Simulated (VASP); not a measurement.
All values below come from PBE GGA, VASP's PBE PAW potentials (set 64) (plane waves; VASP).

VASP input:

**POSCAR**
```
Ni3Fe(111) slab
1
    5.0112704224     0.0000000000     0.0000000000
   -2.5056352112     4.3398873247     0.0000000000
    0.0000000000     0.0000000000    25.2017625193
Fe Ni
5 15
Direct
  0.3333330000   0.6666670000   0.3382201564
  0.6666670000   0.3333330000   0.4167517803
  0.0000000000   0.0000000000   0.5000000000
  0.3333330000   0.6666670000   0.5832482197
  0.6666670000   0.3333330000   0.6617798436
  0.8315366143   0.1684633857   0.3384677834
  0.8315366143   0.6630742286   0.3384677834
  0.3369257714   0.1684633857   0.3384677834
  0.1664953727   0.8335046273   0.4185238357
  0.1664953727   0.3329897455   0.4185238357
  0.6670102545   0.8335046273   0.4185238357
  0.5000000000   0.5000000000   0.5000000000
  0.5000000000   0.0000000000   0.5000000000
  0.0000000000   0.5000000000   0.5000000000
  0.8335046273   0.1664953727   0.5814761643
  0.8335046273   0.6670102545   0.5814761643
  0.3329897455   0.1664953727   0.5814761643
  0.1684633857   0.8315366143   0.6615322166
  0.1684633857   0.3369257714   0.6615322166
  0.6630742286   0.8315366143   0.6615322166
```

INCAR:
```
# general
SYSTEM =Ni3Fe(111) slab
PREC   =Normal
ENCUT  =400   # plane-wave cut-off (eV)
LREAL  =Auto
LASPH  =T   # aspherical one-centre terms

# electronic loop
EDIFF  =1E-6
NELM   =100   # most electronic steps
NELMIN =4
ALGO   =Normal
LMAXMIX=4   # l cut-off of mixed one-centre charges

# smearing
ISMEAR =1   # Methfessel-Paxton
SIGMA  =0.1   # width (eV)

# functional
GGA    =PE   # PBE

# spin
ISPIN  =2   # spin-polarised
MAGMOM =3.0 3.0 3.0 3.0 3.0 0.7 0.7 0.7 0.7 0.7 0.7 0.7 0.7 0.7 0.7 0.7 0.7 0.7 0.7 0.7

# output
LWAVE  =F
LCHARG =F
LORBIT =11   # lm-projected
LVHAR  =T

# other
LDIPOL =T
IDIPOL =3
DIPOL  =0.5 0.5 0.5
```

KPOINTS:
```
Automatic
0
Gamma
7 7 1
```

POTCAR, in this order: Fe Ni (PBE.64 set). Program: vasp_std. Read from the step before: WAVECAR.

Output

### OSZICAR
```
       N       E                     dE             d eps       ncg     rms          rms(c)
DAV:   1    -0.119571914350E+03   -0.11957E+03   -0.26449E-07  2482   0.486E-03    0.338E-03
DAV:   2    -0.119571916514E+03   -0.21645E-05   -0.43498E-06  2730   0.352E-02    0.211E-02
DAV:   3    -0.119571914245E+03    0.22690E-05   -0.32657E-06  2505   0.313E-02    0.402E-03
DAV:   4    -0.119571914339E+03   -0.93292E-07   -0.86479E-08  2200   0.532E-03
   1 F= -.11957191E+03 E0= -.11957035E+03  d E =-.470384E-02  mag=    24.6596
```

OUTCAR:
```
------------------------ aborting loop because EDIFF is reached ----------------------------------------
  FORCE on cell =-STRESS in cart. coord.  units (eV):
  Direction    XX          YY          ZZ          XY          YZ          ZX
  --------------------------------------------------------------------------------------
  Total       -6.4906911     -6.4906906     -2.6085209     -0.0000000      0.0000000      0.0000000
  in kB      -18.9733629    -18.9733615     -7.6251377     -0.0000000      0.0000000      0.0000000
  external PRESSURE =     -15.1906207 kB  Pullay stress =       0.0000000 kB
  volume of cell :      548.10
      direct lattice vectors                 reciprocal lattice vectors
     5.011270422  0.000000000  0.000000000     0.199550197  0.115210364  0.000000000
    -2.505635211  4.339887325  0.000000000     0.000000000  0.230420729  0.000000000
     0.000000000  0.000000000 25.201762519     0.000000000  0.000000000  0.039679764
 POSITION                                       TOTAL-FORCE (eV/Angst)
 -----------------------------------------------------------------------------------
     -0.00000      2.89326      8.52374        -0.000000     -0.000000      0.085738
      2.50564      1.44663     10.50288        -0.000000     -0.000000      0.064689
      0.00000      0.00000     12.60088        -0.000000     -0.000000      0.000000
     -0.00000      2.89326     14.69888        -0.000000     -0.000000     -0.064689
      2.50564      1.44663     16.67802        -0.000000     -0.000000     -0.085738
      3.74495      0.73111      8.52998         0.032222     -0.018603      0.002025
      2.50563      2.87767      8.52998        -0.000000      0.037206      0.002025
      1.26632      0.73111      8.52998        -0.032222     -0.018603      0.002025
     -1.25411      3.61732     10.54754         0.009302     -0.005371      0.096989
      0.00000      1.44514     10.54754        -0.000000      0.010741      0.096989
      1.25411      3.61732     10.54754        -0.009302     -0.005371      0.096989
      1.25282      2.16994     12.60088        -0.000000     -0.000000      0.000000
      2.50564      0.00000     12.60088        -0.000000     -0.000000      0.000000
     -1.25282      2.16994     12.60088        -0.000000     -0.000000      0.000000
      3.75974      0.72257     14.65422        -0.009302      0.005371     -0.096989
      2.50563      2.89475     14.65422        -0.000000     -0.010741     -0.096989
      1.25152      0.72257     14.65422         0.009302      0.005371     -0.096989
     -1.23931      3.60878     16.67178        -0.032222      0.018603     -0.002025
      0.00000      1.46222     16.67178        -0.000000     -0.037206     -0.002025
      1.23932      3.60878     16.67178         0.032222      0.018603     -0.002025
 -----------------------------------------------------------------------------------
    total drift:                                0.000000      0.000000      0.000000
  FREE ENERGIE OF THE ION-ELECTRON SYSTEM (eV)
  ---------------------------------------------------
  free  energy   TOTEN  =      -119.5719143386 eV

  energy  without entropy=     -119.5672105015  energy(sigma->0) =     -119.57034639

 total charge

# of ion       s       p       d       tot
------------------------------------------
    1        0.471   0.396   6.085   6.952
    2        0.473   0.506   6.125   7.103
    3        0.477   0.499   6.110   7.086
    4        0.473   0.506   6.125   7.103
    5        0.471   0.396   6.085   6.952
    6        0.502   0.401   8.311   9.214
    7        0.502   0.401   8.311   9.214
    8        0.502   0.401   8.311   9.214
    9        0.503   0.511   8.320   9.334
   10        0.503   0.511   8.320   9.334
   11        0.503   0.511   8.320   9.334
   12        0.503   0.501   8.309   9.313
   13        0.503   0.501   8.309   9.313
   14        0.503   0.501   8.309   9.313
   15        0.503   0.511   8.320   9.334
   16        0.503   0.511   8.320   9.334
   17        0.503   0.511   8.320   9.334
   18        0.502   0.401   8.311   9.214
   19        0.502   0.401   8.311   9.214
   20        0.502   0.401   8.311   9.214
--------------------------------------------------
tot          9.903   9.281 155.243 174.427

 magnetization (x)

# of ion       s       p       d       tot
------------------------------------------
    1        0.017  -0.003   2.970   2.984
    2        0.011  -0.001   2.898   2.908
    3        0.013   0.000   2.905   2.918
    4        0.011  -0.001   2.898   2.908
    5        0.017  -0.003   2.970   2.984
    6       -0.015  -0.040   0.715   0.660
    7       -0.015  -0.040   0.715   0.660
    8       -0.015  -0.040   0.715   0.660
    9       -0.017  -0.046   0.752   0.689
   10       -0.017  -0.046   0.752   0.689
   11       -0.017  -0.046   0.752   0.689
   12       -0.014  -0.041   0.735   0.680
   13       -0.014  -0.041   0.735   0.680
   14       -0.014  -0.041   0.735   0.680
   15       -0.017  -0.046   0.752   0.689
   16       -0.017  -0.046   0.752   0.689
   17       -0.017  -0.046   0.752   0.689
   18       -0.015  -0.040   0.715   0.660
   19       -0.015  -0.040   0.715   0.660
   20       -0.015  -0.040   0.715   0.660
--------------------------------------------------
tot         -0.166  -0.643  25.649  24.839
```
(Selected blocks of OUTCAR.)

### OUTCAR
```
 val. band max:        0.5302903016   @ k =   0.2857   0.1429   0.0000

 cond. band min:       0.5461014165   @ k =   0.0000   0.0000   0.0000


 Fermi energy:         0.5380600188

 spin component 1

 k-point     1 :       0.0000    0.0000    0.0000
  band No.  band energies     occupation
      1      -8.1675      1.00000
      2      -7.2789      1.00000
      3      -5.9456      1.00000
      4      -4.8672      1.00000
      5      -4.6245      1.00000
      6      -4.5743      1.00000
      7      -4.5743      1.00000
      8      -4.4900      1.00000
      9      -4.4900      1.00000
     10      -4.2679      1.00000
     11      -4.2679      1.00000
     12      -4.1176      1.00000
     13      -4.0179      1.00000
     14      -4.0179      1.00000
     15      -3.9363      1.00000
     16      -3.9067      1.00000
     17      -3.9067      1.00000
     18      -3.8423      1.00000
     19      -3.7756      1.00000
     20      -3.7756      1.00000
     21      -3.7751      1.00000
     22      -3.5608      1.00000
     23      -3.5608      1.00000
     24      -3.5179      1.00000
     25      -3.4495      1.00000
     26      -3.3079      1.00000
     27      -3.1650      1.00000
     28      -3.1650      1.00000
     29      -2.7396      1.00000
     30      -2.6708      1.00000
     31      -2.6708      1.00000
     32      -2.5679      1.00000
     33      -2.5679      1.00000
     34      -2.4738      1.00000
     35      -2.3456      1.00000
     36      -2.2437      1.00000
     37      -2.2058      1.00000
     38      -2.1567      1.00000
     39      -2.0854      1.00000
     40      -2.0854      1.00000
     41      -2.0542      1.00000
     42      -2.0542      1.00000
     43      -2.0189      1.00000
     44      -2.0189      1.00000
     45      -2.0132      1.00000
     46      -2.0132      1.00000
     47      -1.8946      1.00000
     48      -1.8146      1.00000
     49      -1.8062      1.00000
...
```

The run did not end as a converged relaxation.

The cell is a thin slab with vacuum, built from Ni3Fe (L1_2): (111) face.
